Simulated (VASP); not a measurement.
The cell holds one MoSe2 (2H layered) bilayer, with vacuum along c. Ionisation potential and electron affinity count from the cell's own band edges, surface states included.

```
CELL_PARAMETERS angstrom
      3.25146     0.00000     0.00000
     -1.62573     2.81585     0.00000
      0.00000     0.00000    25.45553
ATOMIC_POSITIONS crystal
  Mo 0.66667 0.33333 0.37471
  Mo 0.33333 0.66667 0.62529
  Se 0.33333 0.66667 0.43997
  Se 0.33333 0.66667 0.30959
  Se 0.66667 0.33333 0.69041
  Se 0.66667 0.33333 0.56003
```

These are LDA (Ceperley-Alder, Perdew-Zunger), VASP's LDA PAW potentials (set 64) (plane waves; VASP 6.6.1) values and carry that method's errors. Numerical set-up: 400 eV cut-off, 12×12×1 Γ-centred mesh, Gaussian smearing of 0.050 eV, potentials Mo_sv Se.

Task: Predict its energy to cut it from the bulk, per area, ionisation potential, electron affinity.

Result: 
```yaml
energy_to_cut_it_from_the_bulk_per_area: 13.1 meV/Å²
ionisation_potential: 5.32 eV
electron_affinity: 4.20 eV
```

The cell is a sheet with vacuum, built from MoSe2 (2H layered).
